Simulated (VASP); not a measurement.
# A VASP study of Gd (Gadolinium) (LDA + U): structure first, properties next, part 6 of 12

What structure does Gd (Gadolinium) take at this level, and what are its properties? The start is a cell from a database of measured crystal structures.

VASP 6.6.1, plane waves and PAW; the level of theory is named at each step.

Still holding for the runs below: The k-mesh is coarse for a metal.

So far. Step 6 (Magnetic order: antiferromagnetic, q = (1/2, 1/2, 0)): The energy lies +47.4 meV an atom from the first pattern. The run ends antiferromagnetic with a largest moment of 7.02 μB, and the mesh shows no gap. Step 7 (The orders side by side): The session goes on in the lowest magnetic state found: ferromagnetic. The next one lies 27.6 meV an atom higher.

## Step 8: Full relaxation (LDA + U)

This step: LDA, DFT+U (Gd f 5 eV), spin-polarised from a ferromagnetic start; plane waves and PAW (Gd) (VASP 6.6.1).

System of this step: Gd (Gadolinium). Symmetry: P6_3/mmc, No. 194, hexagonal system. Conventional cell: a = 3.636 Å, b = 3.636 Å, c = 5.783 Å, α = 90.00°, β = 90.00°, γ = 120.00°. Nearest to Gd lie 12 Gd at 3.57 to 3.64 Å.

The start need not lie at this functional's minimum. ISIF = 3 frees volume, shape and positions, and EDIFFG sets the threshold on forces and stress at which the search stops.

The input, INCAR:

```
SYSTEM = Gd
PREC = Accurate
ENCUT = 450
EDIFF = 1E-06
NELM = 150
ISMEAR = 1
SIGMA = 0.2
LREAL = .FALSE.
ALGO = Normal
GGA = CA
NBANDS = 34
ISPIN = 2
MAGMOM = 7.12 7.12
LDAU = .TRUE.
LDAUTYPE = 2
LDAUL = 3
LDAUU = 5
LDAUJ = 0
LDAUPRINT = 1
LASPH = .TRUE.
LMAXMIX = 6
AMIX = 0.2
BMIX = 1E-04
AMIX_MAG = 0.8
BMIX_MAG = 1E-04
LORBIT = 11
LWAVE = .FALSE.
LCHARG = .FALSE.
KPAR = 4
IBRION = 2
NSW = 60
ISIF = 3
EDIFFG = -0.01
```

The input, POSCAR:

```
Gd
1.0
    3.6360000000      0.0000000000      0.0000000000
   -1.8180000000      3.1488683682      0.0000000000
    0.0000000000      0.0000000000      5.7826000000
Gd
2
Direct
    0.3333333333      0.6666666667      0.2500000000
    0.6666666667      0.3333333333      0.7500000000
```

The input, KPOINTS:

```
Automatic mesh
0
Gamma
7 7 4
0 0 0
```

PAW data sets: Gd (PBE family, release 64).

Run with:

```
$ mpirun -np 4 vasp_std
```

The log of the run:

```text
[... set-up lines as in an earlier step ...]
 entering main loop
       N       E                     dE             d eps       ncg     rms          rms(c)
DAV:   1     0.258216148309E+03    0.25822E+03   -0.10710E+04  4632   0.465E+03
DAV:   2     0.428685755727E+02   -0.21535E+03   -0.18573E+03  4656   0.435E+02
DAV:   3    -0.451001340769E+01   -0.47379E+02   -0.45819E+02  5258   0.148E+02
DAV:   4    -0.125167525255E+02   -0.80067E+01   -0.79438E+01  6312   0.509E+01
DAV:   5    -0.133929461000E+02   -0.87619E+00   -0.87351E+00  6234   0.169E+01    0.532E+01
DAV:   6    -0.219563515265E+02   -0.85634E+01   -0.85186E+00  5332   0.852E+01    0.359E+01
DAV:   7    -0.226130623510E+02   -0.65671E+00   -0.17983E+00  5752   0.162E+01    0.429E+01
DAV:   8    -0.226373188193E+02   -0.24256E-01   -0.21569E-01  6106   0.235E+00    0.546E+01
DAV:   9    -0.226361504978E+02    0.11683E-02   -0.56344E-02  5096   0.257E+00    0.335E+01
DAV:  10    -0.226405039060E+02   -0.43534E-02   -0.40390E-02  5636   0.147E+00    0.576E+00
DAV:  11    -0.226425657782E+02   -0.20619E-02   -0.38287E-03  6020   0.391E-01    0.152E+00
DAV:  12    -0.226417973611E+02    0.76842E-03   -0.11225E-03  5076   0.422E-01    0.117E+00
DAV:  13    -0.226414479226E+02    0.34944E-03   -0.10496E-03  5744   0.310E-01    0.136E+00
DAV:  14    -0.226414249626E+02    0.22960E-04   -0.32777E-04  5954   0.791E-02    0.277E-01
DAV:  15    -0.226414063488E+02    0.18614E-04   -0.89283E-05  4800   0.134E-01    0.324E-02
DAV:  16    -0.226414055835E+02    0.76532E-06   -0.19373E-05  6180   0.343E-02    0.108E-01
DAV:  17    -0.226414053695E+02    0.21392E-06   -0.10772E-06  3010   0.133E-02
   1 F= -.22641405E+02 E0= -.22641602E+02  d E =-.226414E+02  mag=    15.4889
 curvature:   0.00 expect dE= 0.000E+00 dE for cont linesearch  0.000E+00
 trial: gam= 0.00000 g(F)=  0.233E-47 g(S)=  0.183E+00 ort = 0.000E+00 (trialstep = 0.100E+01)
 search vector abs. value=  0.183E+00
 bond charge predicted
       N       E                     dE             d eps       ncg     rms          rms(c)
DAV:   1    -0.335463938120E+02   -0.10905E+02   -0.10307E+02  5048   0.105E+02    0.120E+02
DAV:   2    -0.242470702046E+02    0.92993E+01   -0.26021E+01  4620   0.150E+02    0.803E+01
DAV:   3    -0.236139573671E+02    0.63311E+00   -0.39196E+00  5502   0.195E+01    0.671E+01
DAV:   4    -0.232005823375E+02    0.41338E+00   -0.62838E-01  5824   0.101E+01    0.427E+01
DAV:   5    -0.228588008239E+02    0.34178E+00   -0.56327E-01  5708   0.887E+00    0.208E+01
DAV:   6    -0.227223427325E+02    0.13646E+00   -0.54191E-01  6234   0.686E+00    0.799E+00
DAV:   7    -0.227292497583E+02   -0.69070E-02   -0.49529E-02  5420   0.870E-01    0.472E+00
DAV:   8    -0.227175988306E+02    0.11651E-01   -0.49487E-02  6208   0.806E-01    0.303E+00
DAV:   9    -0.227159820672E+02    0.16168E-02   -0.28406E-02  6172   0.620E-01    0.164E+00
DAV:  10    -0.227188636209E+02   -0.28816E-02   -0.28611E-02  5808   0.847E-01    0.191E+00
DAV:  11    -0.227190380779E+02   -0.17446E-03   -0.13147E-03  5542   0.161E-01    0.178E+00
DAV:  12    -0.227191966311E+02   -0.15855E-03   -0.78639E-05  5546   0.619E-02    0.122E+00
DAV:  13    -0.227196235435E+02   -0.42691E-03   -0.25038E-04  6382   0.108E-01    0.353E-01
DAV:  14    -0.227196759655E+02   -0.52422E-04   -0.11169E-04  6336   0.564E-02    0.369E-01
DAV:  15    -0.227196758242E+02    0.14127E-06   -0.91339E-06  4804   0.114E-02
   2 F= -.22719676E+02 E0= -.22719625E+02  d E =-.782705E-01  mag=    15.3428
[...]
3 F= -.22721660E+02 E0= -.22721469E+02  d E =-.802551E-01  mag=    15.3659
[...]
4 F= -.22721728E+02 E0= -.22721551E+02  d E =-.803225E-01  mag=    15.3626
[...]
5 F= -.22721823E+02 E0= -.22721608E+02  d E =-.950849E-04  mag=    15.3597
 trial-energy change:   -0.000095  1 .order   -0.000105   -0.000129   -0.000080
 step:   2.5357(harm=  2.5357)  dis= 0.00000  next Energy=   -22.721897 (dE=-0.169E-03)
 bond charge predicted
       N       E                     dE             d eps       ncg     rms          rms(c)
DAV:   1    -0.227245200939E+02   -0.26975E-02   -0.32693E-02  4584   0.156E+01    0.692E-01
DAV:   2    -0.227239372603E+02    0.58283E-03   -0.13656E-02  5340   0.147E+00    0.457E-01
DAV:   3    -0.227230831056E+02    0.85415E-03   -0.73524E-04  6358   0.729E-01    0.295E-01
DAV:   4    -0.227221798918E+02    0.90321E-03   -0.44478E-04  5548   0.110E+00    0.156E-01
DAV:   5    -0.227219266919E+02    0.25320E-03   -0.35995E-04  6328   0.655E-01    0.154E-01
DAV:   6    -0.227218817771E+02    0.44915E-04   -0.17201E-04  6270   0.322E-01    0.123E-01
DAV:   7    -0.227218443313E+02    0.37446E-04   -0.37939E-05  4768   0.271E-01    0.933E-02
DAV:   8    -0.227218282195E+02    0.16112E-04   -0.34450E-05  5106   0.344E-01    0.438E-02
DAV:   9    -0.227218334245E+02   -0.52049E-05   -0.49683E-05  6078   0.362E-02    0.452E-02
DAV:  10    -0.227218338329E+02   -0.40842E-06   -0.71017E-07  2042   0.111E-02
   6 F= -.22721834E+02 E0= -.22721566E+02  d E =-.105953E-03  mag=    15.3550
 curvature:  -1.28 expect dE=-0.914E-05 dE for cont linesearch -0.217E-06
 trial: gam= 0.15275 g(F)=  0.186E-46 g(S)=  0.713E-05 ort =-0.477E-05 (trialstep = 0.129E+01)
 search vector abs. value=  0.881E-05
 reached required accuracy - stopping structural energy minimisation
```

Run time: 67 s. Hardware: 4 MPI ranks of Intel Xeon 6975P-C (Granite Rapids), shared host; peak memory 0.86 GiB; 4.4 min of CPU time.

OUTCAR, selected parts (step 8):

```text
   NELECT =      36.0000    total number of electrons

atom =   1  type =  1  l = 3

 onsite density matrix

spin component  1

  0.9898  0.0000  0.0000  0.0000 -0.0000 -0.0000 -0.0000
  0.0000  0.9892  0.0000 -0.0000  0.0000  0.0000 -0.0000
  0.0000  0.0000  0.9886 -0.0000 -0.0000 -0.0000  0.0000
  0.0000 -0.0000 -0.0000  0.9897  0.0000  0.0000  0.0000
 -0.0000  0.0000 -0.0000  0.0000  0.9886  0.0000  0.0000
 -0.0000  0.0000 -0.0000  0.0000  0.0000  0.9892  0.0000
 -0.0000 -0.0000  0.0000  0.0000  0.0000  0.0000  0.9886

spin component  2

  0.0021 -0.0000  0.0000 -0.0000 -0.0000  0.0000  0.0000
 -0.0000  0.0017  0.0000  0.0000 -0.0000 -0.0000 -0.0000
  0.0000  0.0000  0.0010  0.0000  0.0000  0.0000 -0.0000
 -0.0000  0.0000  0.0000  0.0015  0.0000  0.0000  0.0000
 -0.0000 -0.0000  0.0000  0.0000  0.0010  0.0000  0.0000
  0.0000 -0.0000  0.0000  0.0000  0.0000  0.0017 -0.0000
  0.0000 -0.0000 -0.0000  0.0000  0.0000 -0.0000  0.0009

 occupancies and eigenvectors

  o =  0.0009  v =  0.0000  0.0000  0.0000  0.0000  0.0000  0.0000  0.0000  0.0000 -0.0000 -0.0000  0.0000  0.0000  0.0000 -1.0000      0.0000  0.0000  0.0000  0.0000  0.0000  0.0000  0.0000  0.0000  0.0000  0.0000  0.0000  0.0000  0.0000  0.0000
  o =  0.0010  v =  0.0000  0.0000  0.0000  0.0000  0.0000  0.0000  0.0000  0.0000  0.0000 -0.0006 -0.0000  1.0000 -0.0000  0.0000      0.0000  0.0000  0.0000  0.0000  0.0000  0.0000  0.0000  0.0000  0.0000  0.0000  0.0000  0.0000  0.0000  0.0000
  o =  0.0010  v =  0.0000  0.0000  0.0000  0.0000  0.0000  0.0000  0.0000  0.0000  0.0000 -1.0000  0.0000 -0.0006  0.0000 -0.0000      0.0000  0.0000  0.0000  0.0000  0.0000  0.0000  0.0000  0.0000  0.0000  0.0000  0.0000  0.0000  0.0000  0.0000
  o =  0.0015  v =  0.0000  0.0000  0.0000  0.0000  0.0000  0.0000  0.0000  0.0000 -0.0000  0.0000  1.0000  0.0000 -0.0000  0.0000      0.0000  0.0000  0.0000  0.0000  0.0000  0.0000  0.0000  0.0000  0.0000  0.0000  0.0000  0.0000  0.0000  0.0000
  o =  0.0017  v =  0.0000  0.0000  0.0000  0.0000  0.0000  0.0000  0.0000  0.0000 -0.0373 -0.0000 -0.0000 -0.0000 -0.9993 -0.0000      0.0000  0.0000  0.0000  0.0000  0.0000  0.0000  0.0000  0.0000  0.0000  0.0000  0.0000  0.0000  0.0000  0.0000
  o =  0.0017  v =  0.0000  0.0000  0.0000  0.0000  0.0000  0.0000  0.0000  0.0000  0.9993  0.0000 -0.0000 -0.0000 -0.0373 -0.0000      0.0000  0.0000  0.0000  0.0000  0.0000  0.0000  0.0000  0.0000  0.0000  0.0000  0.0000  0.0000  0.0000  0.0000
  o =  0.0021  v =  0.0000  0.0000  0.0000  0.0000  0.0000  0.0000  0.0000  1.0000 -0.0000  0.0000 -0.0000 -0.0000  0.0000  0.0000      0.0000  0.0000  0.0000  0.0000  0.0000  0.0000  0.0000  0.0000  0.0000  0.0000  0.0000  0.0000  0.0000  0.0000
  o =  0.9886  v =  0.0000  0.0000 -0.0000 -0.0000 -0.0000 -0.0000  1.0000  0.0000  0.0000  0.0000  0.0000  0.0000  0.0000  0.0000      0.0000  0.0000  0.0000  0.0000  0.0000  0.0000  0.0000  0.0000  0.0000  0.0000  0.0000  0.0000  0.0000  0.0000
  o =  0.9886  v =  0.0000  0.0000  0.0000 -0.0000  1.0000 -0.0000  0.0000  0.0000  0.0000  0.0000  0.0000  0.0000  0.0000  0.0000      0.0000  0.0000  0.0000  0.0000  0.0000  0.0000  0.0000  0.0000  0.0000  0.0000  0.0000  0.0000  0.0000  0.0000
  o =  0.9886  v = -0.0000 -0.0000  1.0000  0.0000 -0.0000  0.0000  0.0000  0.0000  0.0000  0.0000  0.0000  0.0000  0.0000  0.0000      0.0000  0.0000  0.0000  0.0000  0.0000  0.0000  0.0000  0.0000  0.0000  0.0000  0.0000  0.0000  0.0000  0.0000
  o =  0.9892  v = -0.0000  0.0176  0.0000  0.0000 -0.0000 -0.9998 -0.0000  0.0000  0.0000  0.0000  0.0000  0.0000  0.0000  0.0000      0.0000  0.0000  0.0000  0.0000  0.0000  0.0000  0.0000  0.0000  0.0000  0.0000  0.0000  0.0000  0.0000  0.0000
  o =  0.9892  v =  0.0000 -0.9998 -0.0000  0.0000  0.0000 -0.0176  0.0000  0.0000  0.0000  0.0000  0.0000  0.0000  0.0000  0.0000      0.0000  0.0000  0.0000  0.0000  0.0000  0.0000  0.0000  0.0000  0.0000  0.0000  0.0000  0.0000  0.0000  0.0000
[...]
o =  0.0017  v =  0.0000  0.0000  0.0000  0.0000  0.0000  0.0000  0.0000  0.0000 -0.0180 -0.0000 -0.0000  0.0000 -0.9998  0.0000      0.0000  0.0000  0.0000  0.0000  0.0000  0.0000  0.0000  0.0000  0.0000  0.0000  0.0000  0.0000  0.0000  0.0000
  o =  0.0017  v =  0.0000  0.0000  0.0000  0.0000  0.0000  0.0000  0.0000 -0.0000 -0.9998 -0.0000  0.0000  0.0000  0.0180  0.0000      0.0000  0.0000  0.0000  0.0000  0.0000  0.0000  0.0000  0.0000  0.0000  0.0000  0.0000  0.0000  0.0000  0.0000
  o =  0.0021  v =  0.0000  0.0000  0.0000  0.0000  0.0000  0.0000  0.0000  1.0000 -0.0000  0.0000 -0.0000 -0.0000  0.0000  0.0000      0.0000  0.0000  0.0000  0.0000  0.0000  0.0000  0.0000  0.0000  0.0000  0.0000  0.0000  0.0000  0.0000  0.0000
  o =  0.9886  v =  0.0000  0.0000  0.0000 -0.0000  0.0000 -0.0000 -1.0000  0.0000  0.0000  0.0000  0.0000  0.0000  0.0000  0.0000      0.0000  0.0000  0.0000  0.0000  0.0000  0.0000  0.0000  0.0000  0.0000  0.0000  0.0000  0.0000  0.0000  0.0000
  o =  0.9886  v =  0.0000  0.0000  0.0000 -0.0000  1.0000  0.0000  0.0000  0.0000  0.0000  0.0000  0.0000  0.0000  0.0000  0.0000      0.0000  0.0000  0.0000  0.0000  0.0000  0.0000  0.0000  0.0000  0.0000  0.0000  0.0000  0.0000  0.0000  0.0000
  o =  0.9886  v = -0.0000 -0.0000  1.0000 -0.0000 -0.0000 -0.0000  0.0000  0.0000  0.0000  0.0000  0.0000  0.0000  0.0000  0.0000      0.0000  0.0000  0.0000  0.0000  0.0000  0.0000  0.0000  0.0000  0.0000  0.0000  0.0000  0.0000  0.0000  0.0000
  o =  0.9892  v =  0.0000 -0.0579 -0.0000 -0.0000 -0.0000  0.9983 -0.0000  0.0000  0.0000  0.0000  0.0000  0.0000  0.0000  0.0000      0.0000  0.0000  0.0000  0.0000  0.0000  0.0000  0.0000  0.0000  0.0000  0.0000  0.0000  0.0000  0.0000  0.0000
  o =  0.9892  v =  0.0000 -0.9983 -0.0000  0.0000  0.0000 -0.0579 -0.0000  0.0000  0.0000  0.0000  0.0000  0.0000  0.0000  0.0000      0.0000  0.0000  0.0000  0.0000  0.0000  0.0000  0.0000  0.0000  0.0000  0.0000  0.0000  0.0000  0.0000  0.0000
  o =  0.9897  v = -0.0000  0.0000  0.0000  1.0000  0.0000  0.0000 -0.0000  0.0000  0.0000  0.0000  0.0000  0.0000  0.0000  0.0000      0.0000  0.0000  0.0000  0.0000  0.0000  0.0000  0.0000  0.0000  0.0000  0.0000  0.0000  0.0000  0.0000  0.0000
  o =  0.9898  v =  1.0000  0.0000  0.0000  0.0000 -0.0000 -0.0000  0.0000  0.0000  0.0000  0.0000  0.0000  0.0000  0.0000  0.0000      0.0000  0.0000  0.0000  0.0000  0.0000  0.0000  0.0000  0.0000  0.0000  0.0000  0.0000  0.0000  0.0000  0.0000

 E-fermi :   3.2312

 spin component 1
 k-point     1 :       0.0000    0.0000    0.0000
  band No.  band energies     occupation
    ...
     20      -3.9911      1.00000
     21      -3.9632      1.00000
     22      -3.9575      1.00000
     23      -1.9395      1.00000
     24       0.5754      1.00000
     25       4.5168     -0.00000
     26       4.5168     -0.00000
     27       4.6671     -0.00000
     28       4.7300     -0.00000
     29       5.2171     -0.00000
    ...

 k-point     2 :       0.1429   -0.0000    0.0000
  band No.  band energies     occupation
    ...
     20      -4.0004      1.00000
     21      -3.9815      1.00000
     22      -3.9710      1.00000
     23      -1.4106      1.00000
     24       1.0752      1.00000
     25       3.6817     -0.00325
     26       3.8915     -0.00002
     27       4.7173     -0.00000
     28       5.0460     -0.00000
     29       5.3451     -0.00000
    ...

  Total       -0.0084495     -0.0084495     -0.0123664      0.0000000      0.0000000      0.0000000
  in kB       -0.2262339     -0.2262339     -0.3311085      0.0000000      0.0000000      0.0000000
  external PRESSURE =      -0.2611921 kB  Pullay stress =       0.0000000 kB

 POSITION                                       TOTAL-FORCE (eV/Angst)
 -----------------------------------------------------------------------------------
     -0.00000      2.02601      1.40278         0.000000     -0.000000      0.000000
      1.75457      1.01300      4.20834        -0.000000      0.000000      0.000000
 -----------------------------------------------------------------------------------
    total drift:                                0.000000     -0.000000      0.000000

  FREE ENERGIE OF THE ION-ELECTRON SYSTEM (eV)
  ---------------------------------------------------
  free  energy   TOTEN  =       -22.7218338329 eV

  energy  without entropy=      -22.7210294926  energy(sigma->0) =      -22.72156572

 reached required accuracy - stopping structural energy minimisation

 magnetization (x)
# of ion       s       p       d       f       tot
--------------------------------------------------
    1        0.006  -0.033   0.233   6.908   7.115
    2        0.006  -0.033   0.233   6.908   7.115
--------------------------------------------------
tot          0.012  -0.066   0.466  13.817  14.229

[... 8 parts as in an earlier step ...]

[... 14 further parts left out ...]
```

The magnetic order is the lowest of the few collinear ones that converged above; longer or canted patterns were not tried. After so large a change of volume the plane waves of the start cell no longer fit, so the final stress carries a basis-set error. The run keeps the 24 symmetry operations of its start, so it cannot find a distortion of lower symmetry.

The steps of the relaxation:

| step | energy less that of the first step (eV) | largest force (eV/Å) | pressure (GPa) | volume (Å³) |
| --- | --- | --- | --- | --- |
| 1 | 0.0000 | 0.0000 | -3.84 | 66.21 |
| 2 | -0.0783 | 0.0000 | 0.99 | 58.88 |
| 3 | -0.0803 | 0.0000 | -0.15 | 60.01 |
| 4 | -0.0803 | 0.0000 | 0.04 | 59.85 |
| 5 | -0.0804 | 0.0000 | -0.02 | 59.85 |
| 6 | -0.0804 | 0.0000 | -0.03 | 59.84 |

```csv
"conventional cell, symmetrised",before,after,change
a (Å),3.636,3.509,-3.5 %
b (Å),3.636,3.509,-3.5 %
c (Å),5.783,5.611,-3.0 %
volume (Å³/atom),33.10,29.92,-9.6 %
```

Final coordinates:

```xyz
2
Lattice="3.5091 0.0000 0.0000 -1.7546 3.0390 0.0000 0.0000 0.0000 5.6111" Properties=species:S:1:pos:R:3 pbc="T T T"
Gd    0.0000    2.0260    1.4028
Gd    1.7546    1.0130    4.2083
```

Numbers from this step:

```yaml
electrons: 36
bands: 34
irreducible_k_points: 24
symmetry_operations: 24
free_energy_toten: -22.72 eV
energy_at_zero_smearing: -22.72 eV
fermi_energy: 3.231 eV
pressure: -0.02612 GPa
moment_of_the_cell_from_the_last_line_of_the_log: 15.36 μB
scf_cycles_over_all_ionic_steps: 73
```

Spin moment in the PAW sphere by atom:

| atom | spin moment in the PAW sphere (μB) |
| --- | --- |
| Gd1 | 7.12 |
| Gd2 | 7.12 |

It ends with forces that vanish by symmetry and a pressure of -0.03 GPa.

[end of part 6 of 12]

[Lines on the potential files, build, host, timing and source positions are cut from VASP's logs without a mark.]

[Logs are printed without paths, hosts, clocks, repeated set-up lines and the standing remarks that a program may print on its own settings, such as how far it seeks lower states.]

[Hosts, paths, dates, database ids (printed as entryN), source tags and the programs' standing remarks are cut or masked in the printed files.]

[A measured line is paired with the nearest computed mode of its activity, which favours agreement.]

[In band tables of VASP the shares of atoms and orbitals are scaled to a sum of 1 inside the atoms' spheres.]
